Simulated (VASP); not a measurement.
# H14CO7 in VASP: notebook

The runs below take H14CO7 through molecular dynamics, with PBE+D3(BJ).

Everything below comes from runs of VASP 6.6.1. Logs are shortened: lines on timing, memory, paths and dates and some standing lists are left out, and cuts for length are marked.

## 1. The cell of the first run

The cell holds a disordered packing, 22 atoms: a = 6.008 Å, b = 6.008 Å, c = 6.008 Å, α = 90.00°, β = 90.00°, γ = 90.00°.

## 2. Molecular dynamics, PBE+D3(BJ)

File INCAR:

```
SYSTEM = H14CO7
ALGO = Normal
EDIFF = 1E-5
ENCUT = 520
GGA = PE
IBRION = 0
ISIF = 2
ISMEAR = -1
ISYM = 0
IVDW = 12
LANGEVIN_GAMMA = 20 20 20
LASPH = .TRUE.
LCHARG = .FALSE.
LREAL = Auto
LWAVE = .FALSE.
MDALGO = 3
NELM = 60
NELMIN = 4
NSW = 40
POTIM = 0.75
PREC = Accurate
RANDOM_SEED = 300363 0 0
SIGMA = 0.02
TEBEG = 500.0
TEEND = 500.0
```

File KPOINTS:

```
k-points
0
G
  1 1 1
  0 0 0
```

File POSCAR:

```
H14CO7
1.0
    6.0083220000      0.0000000000      0.0000000000
    0.0000000000      6.0083220000      0.0000000000
    0.0000000000      0.0000000000      6.0083220000
O H C
7 14 1
Direct
    0.3082523400      0.7121617400      0.5965353400
    0.5555475800      0.9151537600      1.0558262100
    0.1189121800      0.9804018200      0.1429846100
    0.7661440900      0.9410208900      0.6567212900
    0.4259783800      0.4814530400      0.9724818300
    0.5036773300      0.2069470800      0.3968282400
    0.9113424000      0.5812081200      0.1342820400
    0.1883704100      0.8112583700      0.6419824200
    0.3284594200      0.6142013200      0.7275600900
    0.6412752400      0.9400065600      0.9163897400
    0.3969210100      0.9417040700      1.0220748900
    0.1892102100      0.9914891000      0.2887137300
    0.0345319100      0.8382670800      0.1477207900
    0.7088492700      1.0751897100      0.5810967900
    0.6572933900      0.8305878000      0.6043697200
    0.5096062100      0.6156533200      1.0204385600
    0.5389150400      0.3799688900      0.9169275200
    0.4655244900      0.3457299300      0.3211607400
    0.5410953800      0.1061113700      0.2698558900
    0.9268859400      0.2614947700      0.2397489500
    1.0545873300      0.4877626400      0.4268285000
    0.9643209200      0.4396649200      0.2711912100
```

Potentials or basis: VASP PAW PBE potentials, release 64 (O, H, C).

Run with:

```bash
$ cat potpaw_PBE.64/O/POTCAR potpaw_PBE.64/H/POTCAR potpaw_PBE.64/C/POTCAR > POTCAR
$ mpirun -np 1 vasp_gam > vasp.out
```

OUTCAR:

```text
SYSTEM = H14CO7
   EDIFF = 1E-5
   ENCUT = 520
   GGA = PE
   IBRION = 0
   ISIF = 2
   ISMEAR = -1
   ISYM = 0
   IVDW = 12
   LASPH = .TRUE.
   LREAL = Auto
   NELM = 60
   NELMIN = 4
   NSW = 40
   POTIM = 0.75
   PREC = Accurate
   TEBEG = 500.0
 IVDW          = 12

 ion  position               nearest neighbor table
   1  0.308  0.712  0.597-   8 0.97   9 0.99
   2  0.556  0.915  0.056-  11 0.99  10 0.99
   3  0.119  0.980  0.143-  12 0.97  13 0.99
   4  0.766  0.941  0.657-  15 0.98  14 0.99
   5  0.426  0.481  0.972-  17 0.97  16 0.99
   6  0.504  0.207  0.397-  18 0.98  19 1.00
   7  0.911  0.581  0.134-  22 1.23
   8  0.188  0.811  0.642-   1 0.97
   9  0.328  0.614  0.728-   1 0.99
  10  0.641  0.940  0.916-   2 0.99
  11  0.397  0.942  0.022-   2 0.99
  12  0.189  0.991  0.289-   3 0.97
  13  0.035  0.838  0.148-   3 0.99
  14  0.709  0.075  0.581-   4 0.99
  15  0.657  0.831  0.604-   4 0.98
  16  0.510  0.616  0.020-   5 0.99
  17  0.539  0.380  0.917-   5 0.97
  18  0.466  0.346  0.321-   6 0.98
  19  0.541  0.106  0.270-   6 1.00
  20  0.927  0.261  0.240-  22 1.11
  21  0.055  0.488  0.427-  22 1.12
  22  0.964  0.440  0.271-  20 1.11  21 1.12   7 1.23

IMPORTANT INFORMATION: All symmetrisations will be switched off!
NOSYMM: (Re-)initialisation of all symmetry stuff for point group C_1.

----------------------------------------------------------------------------------------

                                     Primitive cell

  volume of cell :     216.9000

  direct lattice vectors                    reciprocal lattice vectors
     6.008322000  0.000000000  0.000000000     0.166435820  0.000000000  0.000000000
     0.000000000  6.008322000  0.000000000     0.000000000  0.166435820  0.000000000
     0.000000000  0.000000000  6.008322000     0.000000000  0.000000000  0.166435820

  length of vectors
     6.008322000  6.008322000  6.008322000     0.166435820  0.166435820  0.166435820

  position of ions in fractional coordinates (direct lattice)
     0.308252340  0.712161740  0.596535340
     0.555547580  0.915153760  0.055826210
     0.118912180  0.980401820  0.142984610
     0.766144090  0.941020890  0.656721290
     0.425978380  0.481453040  0.972481830
     0.503677330  0.206947080  0.396828240
[... 14 lines left out ...]
     0.054587330  0.487762640  0.426828500
     0.964320920  0.439664920  0.271191210

  ion indices of the primitive-cell ions
   primitive index   ion index
                 1           1
                 2           2
                 3           3
                 4           4
                 5           5
                 6           6
[... 14 lines left out ...]
                21          21
                22          22

----------------------------------------------------------------------------------------

 KPOINTS: k-points

Automatic generation of k-mesh.
 Grid dimensions read from file:
 generate k-points for:    1    1    1

 Generating k-lattice:

  Cartesian coordinates                     Fractional coordinates (reciprocal lattice)
     0.166435820  0.000000000  0.000000000     1.000000000  0.000000000  0.000000000
     0.000000000  0.166435820  0.000000000     0.000000000  1.000000000  0.000000000
     0.000000000  0.000000000  0.166435820     0.000000000  0.000000000  1.000000000

  Length of vectors
     0.166435820  0.166435820  0.166435820

  Shift w.r.t. Gamma in fractional coordinates (k-lattice)
     0.000000000  0.000000000  0.000000000

 Subroutine IBZKPT returns following result:
 ===========================================

 Found      1 irreducible k-points:

 Following reciprocal coordinates:
            Coordinates               Weight
  0.000000  0.000000  0.000000      1.000000
   k-points           NKPTS =      1   k-points in BZ     NKDIM =      1   number of bands    NBANDS=     42
   number of dos      NEDOS =    301   number of ions     NIONS =     22
   total plane-waves  NPLWV = 110592
   dimension x,y,z NGX =    48 NGY =   48 NGZ =   48
   dimension x,y,z NGXF=    96 NGYF=   96 NGZF=   96
   ions per type =               7  14   1
   NGX,Y,Z   is equivalent  to a cutoff of  13.28, 13.28, 13.28 a.u.
   NGXF,Y,Z  is equivalent  to a cutoff of  26.56, 26.56, 26.56 a.u.
 SYSTEM =  H14CO7
   PREC   = accura    normal or accurate (medium, high low for compatibility)
   ISTART =      0    job   : 0-new  1-cont  2-samecut
   ICHARG =      2    charge: 1-file 2-atom 10-const
   ISPIN  =      1    spin polarized calculation?
   LNONCOLLINEAR =      F non collinear calculations
   LSORBIT =      F    spin-orbit coupling
   LASPH  =      T    aspherical Exc in radial PAW
   ENCUT  =  520.0 eV  38.22 Ry    6.18 a.u.  11.17 11.17 11.17*2*pi/ulx,y,z
   NELM   =     60;   NELMIN=  4; NELMDL= -5     # of ELM steps
   EDIFF  = 0.1E-04   stopping-criterion for ELM
   LREAL  =      T    real-space projection
   EDIFFG = 0.1E-03   stopping-criterion for IOM
   NSW    =     40    number of steps for IOM
   IBRION =      0    ionic relax: 0-MD 1-quasi-New 2-CG
   NFREE  =      0    steps in history (QN), initial steepest desc. (CG)
   ISIF   =      2    stress and relaxation
   ISYM   =      0    0-nonsym 1-usesym 2-fastsym
   POTIM  = 0.7500    time-step for ionic-motion
   TEBEG  =  500.0;   TEEND  = 500.0 temperature during run
   PSTRESS=    0.0 pullay stress
   NELECT =      60.0000    total number of electrons
   NUPDOWN=      -1.0000    fix difference up-down
   EMIN   =  10.00;   EMAX   =-10.00  energy-range for DOS
   EFERMI =   0.00;   METHOD = LEGACY
   ISMEAR =    -1;   SIGMA  =   0.02  broadening in eV -4-tet -1-fermi 0-gaus
   EFERMI_NEDOS =   21; number of points for ismear=-14 and -15
   IALGO  =     38    algorithm
   IMIX   =      4    mixing-type and parameters
     AMIX     =   0.40;   BMIX     =  1.00
     AMIX_MAG =   1.60;   BMIX_MAG =  1.00
  volume/ion in A,a.u.               =       9.86        66.53
  Fermi-wavevector in a.u.,A,eV,Ry     =   1.066691  2.015754 15.481119  1.137830
  Thomas-Fermi vector in A             =   2.202284
   LORBIT       =      0    0 simple, 1 ext, 2 COOP (PROOUT), +10 PAW based schemes
   GGA     = PE    functional components
   LHFCALC =     F    Hartree Fock is set to
   AEXX    =    0.0000 exact exchange contribution
   IVDW    =    12    specifies the selected vdW correction
   LEPSILON=     F    determine dielectric tensor
   LRPA    =     F    only Hartree local field effects (RPA)
 molecular dynamics for ions
 non-spin polarized calculation
  energy-cutoff  :      520.00
  volume of cell :      216.90
 maximum number of plane-waves:      2872
 NGX is ok and might be reduce to    48
   NGX = 23   NGY = 23   NGZ = 23

--------------------------------------- Ionic step        1  -------------------------------------------

 number of electron      60.0000003 magnetization

 Free energy of the ion-electron system (eV)
  ---------------------------------------------------
  ext. energy  EPLUGINS =         0.00000000
  ---------------------------------------------------
  free energy    TOTEN  =      -109.70740116 eV

  energy without entropy =     -109.70740116  energy(sigma->0) =     -109.70740116

------------------------ aborting loop because EDIFF is reached ----------------------------------------

 Edisp (eV)   -0.84690

 E8    (eV) :    -0.1797

  FORCE on cell =-STRESS in cart. coord.  units (eV):
  Direction    XX          YY          ZZ          XY          YZ          ZX
  --------------------------------------------------------------------------------------
  -------------------------------------------------------------------------------------
  Total      -0.12285     1.59049     0.09353    -0.23465    -0.54811     0.28588
  in kB      -0.90747    11.74847     0.69088    -1.73330    -4.04870     2.11170
  external pressure =        3.84 kB  Pullay stress =        0.00 kB

 VOLUME and BASIS-vectors are now :
 -----------------------------------------------------------------------------
  energy-cutoff  :      520.00
  volume of cell :      216.90
      direct lattice vectors                 reciprocal lattice vectors
     6.008322000  0.000000000  0.000000000     0.166435820  0.000000000  0.000000000
     0.000000000  6.008322000  0.000000000     0.000000000  0.166435820  0.000000000
     0.000000000  0.000000000  6.008322000     0.000000000  0.000000000  0.166435820
[... 172 lines left out ...]
  energy  without entropy=     -110.2643709994  energy(sigma->0) =     -110.26437100

  ENERGY OF THE ELECTRON-ION-THERMOSTAT SYSTEM (eV)
  ---------------------------------------------------
% ion-electron   TOTEN  =      -110.264371  see above
  kinetic energy EKIN   =         1.165354
  kin. lattice  EKIN_LAT=         0.000000  (temperature  409.80 K)
  nose potential ES     =         0.000000
  nose kinetic   EPS    =         0.000000
  ---------------------------------------------------
  total energy   ETOTAL =      -109.099017 eV

[... ionic steps 4 to 37 ...]

--------------------------------------- Ionic step       38  -------------------------------------------

 number of electron      60.0000001 magnetization

------------------------ aborting loop because EDIFF is reached ----------------------------------------

 Edisp (eV)   -0.84698

 E8    (eV) :    -0.1796

  FORCE on cell =-STRESS in cart. coord.  units (eV):
  Direction    XX          YY          ZZ          XY          YZ          ZX
  --------------------------------------------------------------------------------------
  -------------------------------------------------------------------------------------
  Total       1.51168     2.48964     2.43352     0.02859    -0.85242     1.85355
  in kB      11.16632    18.39028    17.97572     0.21120    -6.29655    13.69167
  external pressure =       15.84 kB  Pullay stress =        0.00 kB
[... 113 lines left out ...]
  ENERGY OF THE ELECTRON-ION-THERMOSTAT SYSTEM (eV)
  ---------------------------------------------------
% ion-electron   TOTEN  =      -109.861124  see above
  kinetic energy EKIN   =         0.926606
  kin. lattice  EKIN_LAT=         0.000000  (temperature  325.84 K)
  nose potential ES     =         0.000000
  nose kinetic   EPS    =         0.000000
  ---------------------------------------------------
  total energy   ETOTAL =      -108.934518 eV

--------------------------------------- Ionic step       40  -------------------------------------------

 number of electron      59.9999995 magnetization

 Free energy of the ion-electron system (eV)
  ---------------------------------------------------
  ext. energy  EPLUGINS =         0.00000000
  ---------------------------------------------------
  free energy    TOTEN  =      -109.00814109 eV

  energy without entropy =     -109.00814109  energy(sigma->0) =     -109.00814109

 E-fermi :  -2.2920     XC(G=0):  -7.0263

 val. band max:       -2.8547647269   @ k =   0.0000   0.0000   0.0000
 cond. band min:       0.9839786967   @ k =   0.0000   0.0000   0.0000
 fundamental gap:      3.8387434236
 Fermi energy:        -2.2919988112

 k-point     1 :       0.0000    0.0000    0.0000
  band No.  band energies     occupation
      1     -23.5811      2.00000
      2     -22.7229      2.00000
      3     -22.2444      2.00000
      4     -22.1385      2.00000
      5     -21.9498      2.00000
      6     -21.5705      2.00000
[... 87 lines left out ...]
  FREE ENERGIE OF THE ION-ELECTRON SYSTEM (eV)
  ---------------------------------------------------
  free  energy   TOTEN  =      -109.8546968373 eV

  energy  without entropy=     -109.8546968373  energy(sigma->0) =     -109.85469684

  ENERGY OF THE ELECTRON-ION-THERMOSTAT SYSTEM (eV)
  ---------------------------------------------------
% ion-electron   TOTEN  =      -109.854697  see above
  kinetic energy EKIN   =         1.000907
  kin. lattice  EKIN_LAT=         0.000000  (temperature  351.97 K)
  nose potential ES     =         0.000000
  nose kinetic   EPS    =         0.000000
  ---------------------------------------------------
  total energy   ETOTAL =      -108.853790 eV
```

Wall time 11 min (1 thread of Intel Xeon 8259CL, shared host); peak memory 0.36 GiB.

Results:

- Dispersion energy per atom: -0.038 eV

The path:
| step | potential energy change (eV) | largest force (eV/Å) | pressure (GPa) | volume (Å³) | temperature (K) |
| --- | --- | --- | --- | --- | --- |
| 1 | 0.0000 | 0.3530 | 0.38 | 216.90 | 491 |
| 2 | 0.0860 | 2.4483 | 1.18 | 216.90 | 465 |
| 3 | 0.2899 | 4.7947 | 1.92 | 216.90 | 410 |
| 4 | 0.4086 | 5.4600 | 1.98 | 216.90 | 363 |
| 5 | 0.3612 | 4.0858 | 1.25 | 216.90 | 375 |
| 6 | 0.2751 | 1.7212 | 0.07 | 216.90 | 410 |
| 7 | 0.2962 | 1.2402 | -0.92 | 216.90 | 404 |
| 8 | 0.4181 | 2.1947 | -1.39 | 216.90 | 354 |
| 9 | 0.5377 | 2.8829 | -1.37 | 216.90 | 308 |
| 10 | 0.5783 | 3.0992 | -1.05 | 216.90 | 294 |
| 11 | 0.5208 | 2.6760 | -0.51 | 216.90 | 309 |
| 12 | 0.4215 | 1.9462 | 0.17 | 216.90 | 337 |
| 13 | 0.3707 | 1.8400 | 0.91 | 216.90 | 353 |
| 14 | 0.4420 | 2.2644 | 1.59 | 216.90 | 327 |
| 15 | 0.5792 | 3.2200 | 2.11 | 216.90 | 274 |
| 16 | 0.6245 | 3.4606 | 2.02 | 216.90 | 255 |
| 17 | 0.5818 | 2.3505 | 1.36 | 216.90 | 274 |
| 18 | 0.5486 | 2.5746 | 0.47 | 216.90 | 292 |
| 19 | 0.5841 | 3.0794 | -0.32 | 216.90 | 300 |
| 20 | 0.6621 | 3.2217 | -0.78 | 216.90 | 281 |
| 21 | 0.6916 | 2.7629 | -0.90 | 216.90 | 268 |
| 22 | 0.6778 | 2.7613 | -0.96 | 216.90 | 264 |
| 23 | 0.5975 | 2.5757 | -0.69 | 216.90 | 286 |
| 24 | 0.5060 | 2.1102 | -0.13 | 216.90 | 321 |
| 25 | 0.4899 | 2.0167 | 0.53 | 216.90 | 337 |
| 26 | 0.5779 | 2.5300 | 1.28 | 216.90 | 324 |
| 27 | 0.6875 | 3.6234 | 1.59 | 216.90 | 297 |
| 28 | 0.6742 | 3.0325 | 1.17 | 216.90 | 291 |
| 29 | 0.6115 | 2.0815 | 0.34 | 216.90 | 304 |
| 30 | 0.5988 | 2.2385 | -0.67 | 216.90 | 311 |
| 31 | 0.6599 | 2.2404 | -1.58 | 216.90 | 285 |
| 32 | 0.7718 | 2.6424 | -2.15 | 216.90 | 246 |
| 33 | 0.8546 | 2.9969 | -2.24 | 216.90 | 235 |
| 34 | 0.8867 | 3.2974 | -1.98 | 216.90 | 247 |
| 35 | 0.8137 | 3.2898 | -1.47 | 216.90 | 276 |
| 36 | 0.7169 | 3.0769 | -0.64 | 216.90 | 303 |
| 37 | 0.6578 | 2.5852 | 0.47 | 216.90 | 320 |
| 38 | 0.6633 | 3.1696 | 1.58 | 216.90 | 320 |
| 39 | 0.6932 | 3.5766 | 2.58 | 216.90 | 326 |
| 40 | 0.6996 | 3.6896 | 2.94 | 216.90 | 352 |

Caveat: the k points lie up to 1.05 Å⁻¹ apart, too coarse for converged energies, forces and pressures.

## 3. Molecular dynamics, PBE+D3(BJ)

File INCAR:

```
SYSTEM = H14CO7
ALGO = Normal ; EDIFF = 1E-5
ENCUT = 520 ; GGA = PE
IBRION = 0 ; ISIF = 2
ISMEAR = -1 ; ISYM = 0
IVDW = 12 ; LANGEVIN_GAMMA = 20 20 20
LASPH = .True. ; LCHARG = .False.
LREAL = Auto ; LWAVE = .False.
MDALGO = 3 ; NBANDS = 47
NELM = 80 ; NELMIN = 4
NSW = 40 ; POTIM = 0.75
PREC = Accurate ; RANDOM_SEED = 923942 0 0
SIGMA = 0.02 ; TEBEG = 500.0
TEEND = 500.0
```

File KPOINTS:

```
k-points
0
Gamma
  1 1 1
  0 0 0
```

File POSCAR:

```
H14CO7
1.0
    6.0083220000      0.0000000000      0.0000000000
    0.0000000000      6.0083220000      0.0000000000
    0.0000000000      0.0000000000      6.0083220000
O H C
7 14 1
Direct
    0.2032224700      0.7540813600      0.5620609000
    0.4691393000      0.9653039600      1.0801327000
    0.0378569700      0.9610117700      0.1979620500
    0.6775959000      1.0581052500      0.7168250200
    0.4647842900      0.5635169300      0.8876902400
    0.5048206500      0.2979079200      0.3548276700
    0.9365636400      0.5588004600      0.1293736000
    0.3020231900      0.8860458900      0.5923091700
    0.2416770500      0.6405152600      0.6703291800
    0.5192698400      1.0617864700      0.9512846000
    0.3018323200      0.9708758900      1.0984186300
    0.0560231700      0.8700390500      0.3282637200
   -0.0651772000      0.8588653700      0.1134201900
    0.6578727800      1.1523435100      0.5782559800
    0.8286173300      1.0015154300      0.7266073000
    0.4976894900      0.7115259100      0.9370088400
    0.6058421000      0.5237517400      0.8289408500
    0.4794117700      0.4505021000      0.3077876100
    0.5028876500      0.2100306100      0.2034581800
    0.9963874900      0.2932018400      0.3204697200
    0.8570416100      0.5450082300      0.4570140200
    0.9126283200      0.4522299000      0.2995885800
```

Potentials or basis: VASP PAW PBE potentials, release 64 (O, H, C).

Run with:

```bash
$ cat potpaw_PBE.64/O/POTCAR potpaw_PBE.64/H/POTCAR potpaw_PBE.64/C/POTCAR > POTCAR
$ mpirun -np 1 vasp_gam > vasp.out
```

Wall time 13 min (1 thread of Intel Xeon 8259CL, shared host); peak memory 0.36 GiB.

Results (log left out):

```yaml
Dispersion_energy_per_atom: -0.038 eV
```

The path:
| step | potential energy change (eV) | largest force (eV/Å) | pressure (GPa) | volume (Å³) | temperature (K) |
| --- | --- | --- | --- | --- | --- |
| 1 | 0.0000 | 2.3139 | 0.53 | 216.90 | 512 |
| 2 | -0.0438 | 2.1184 | 0.39 | 216.90 | 530 |
| 3 | 0.0103 | 2.5289 | 0.54 | 216.90 | 510 |
| 4 | 0.1080 | 3.8182 | 0.60 | 216.90 | 476 |
| 5 | 0.1945 | 4.4017 | 0.41 | 216.90 | 442 |
| 6 | 0.2276 | 3.6671 | -0.07 | 216.90 | 422 |
| 7 | 0.2509 | 2.9887 | -0.64 | 216.90 | 418 |
| 8 | 0.2527 | 3.1780 | -1.07 | 216.90 | 435 |
| 9 | 0.2782 | 3.4358 | -1.34 | 216.90 | 425 |
| 10 | 0.3104 | 3.5007 | -1.14 | 216.90 | 415 |
| 11 | 0.3109 | 3.7567 | -0.71 | 216.90 | 414 |
| 12 | 0.3023 | 3.2088 | -0.26 | 216.90 | 406 |
| 13 | 0.2996 | 3.9273 | 0.30 | 216.90 | 412 |
| 14 | 0.2778 | 3.8034 | 0.76 | 216.90 | 413 |
| 15 | 0.2409 | 2.9309 | 1.02 | 216.90 | 413 |
| 16 | 0.2006 | 3.0980 | 1.04 | 216.90 | 433 |
| 17 | 0.2064 | 3.1085 | 0.95 | 216.90 | 449 |
| 18 | 0.2866 | 3.7800 | 1.05 | 216.90 | 425 |
| 19 | 0.3858 | 3.7171 | 1.16 | 216.90 | 400 |
| 20 | 0.4873 | 3.3699 | 1.08 | 216.90 | 388 |
| 21 | 0.5089 | 3.7423 | 0.76 | 216.90 | 417 |
| 22 | 0.4604 | 3.0353 | 0.32 | 216.90 | 461 |
| 23 | 0.4000 | 3.2503 | -0.11 | 216.90 | 479 |
| 24 | 0.3783 | 3.4107 | -0.41 | 216.90 | 497 |
| 25 | 0.4213 | 3.3951 | -0.23 | 216.90 | 498 |
| 26 | 0.5215 | 3.9937 | 0.24 | 216.90 | 490 |
| 27 | 0.5937 | 5.5948 | 0.87 | 216.90 | 490 |
| 28 | 0.5041 | 4.9118 | 1.17 | 216.90 | 522 |
| 29 | 0.3169 | 2.8347 | 1.07 | 216.90 | 594 |
| 30 | 0.2395 | 2.8010 | 0.95 | 216.90 | 627 |
| 31 | 0.3479 | 3.1603 | 1.01 | 216.90 | 608 |
| 32 | 0.5817 | 3.9349 | 1.13 | 216.90 | 565 |
| 33 | 0.7359 | 4.2854 | 1.02 | 216.90 | 526 |
| 34 | 0.6703 | 4.4910 | 0.43 | 216.90 | 544 |
| 35 | 0.4998 | 4.5925 | -0.36 | 216.90 | 598 |
| 36 | 0.4012 | 4.4270 | -0.95 | 216.90 | 631 |
| 37 | 0.4308 | 3.9496 | -1.12 | 216.90 | 634 |
| 38 | 0.5321 | 3.7582 | -0.89 | 216.90 | 607 |
| 39 | 0.6072 | 4.2603 | -0.58 | 216.90 | 589 |
| 40 | 0.5656 | 4.6456 | -0.40 | 216.90 | 595 |

Caveat: the k points lie up to 1.05 Å⁻¹ apart, too coarse for converged energies, forces and pressures.
